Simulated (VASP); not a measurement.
Computed with PBEsol GGA, VASP's PBE PAW potentials (set 64) (plane waves; VASP).

VASP input:

**KPOINTS**
```
kpoints
0
gamma
 16 16 16
0 0 0
```

INCAR:
```
SYSTEM = Pt
PREC = Accurate
ENCUT = 500
EDIFF = 1E-6
NELM = 100
ALGO = Normal
LREAL = .FALSE.
LASPH = .TRUE.
ISMEAR = 1
SIGMA = 0.1
GGA = PS
LMAXMIX = 6
LWAVE = .FALSE.
LCHARG = .FALSE.
IBRION = 2
ISIF = 3
NSW = 40
EDIFFG = -0.02
PSTRESS = 200
```

**POSCAR**
```
Pt
1
    0.0000000000     1.9199088279     1.9199088279
    1.9199088279    -0.0000000000     1.9199088279
    1.9199088279     1.9199088279     0.0000000000
Pt
1
Direct
  0.0000000000   0.0000000000   1.0000000000
```

POTCAR, in this order: Pt (PBE.64 set). Program: vasp_std.

Unless said otherwise, spin-orbit coupling is left out, though it shifts the bands of the heavy elements here.

Problem. What does the run give for the energy per atom (σ→0) and band gap (on the k-mesh)?

Solution. 
```json
{
 "energy per atom (σ→0)": "-6.911 eV/atom",
 "band gap (on the k-mesh)": "none (metal, semimetal or under 0.01 eV)"
}
```

OSZICAR:
```
...
DAV:   5    -0.735195951747E+01   -0.68993E-05   -0.68995E-05  2978   0.725E-02    0.160E+01
DAV:   6    -0.697167870017E+01    0.38028E+00   -0.88215E-01  2672   0.873E+00    0.829E+00
DAV:   7    -0.691622531288E+01    0.55453E-01   -0.20681E-01  2762   0.407E+00    0.261E+00
DAV:   8    -0.691146014167E+01    0.47652E-02   -0.85318E-03  2808   0.980E-01    0.586E-01
DAV:   9    -0.691126283588E+01    0.19731E-03   -0.13499E-04  2802   0.129E-01    0.231E-02
DAV:  10    -0.691126747555E+01   -0.46397E-05   -0.26751E-06  3052   0.124E-02    0.218E-03
DAV:  11    -0.691126767857E+01   -0.20302E-06   -0.69931E-08  1441   0.285E-03
   1 F= -.51444521E+01 E0= -.51442677E+01  d E =-.514445E+01
```

The compound is Pt in the fcc structure. It was relaxed first under an external pressure of 20 GPa. F and E0 in the last line of the OSZICAR include the pressure–volume term, so they are enthalpies; the energy per atom above leaves it out.
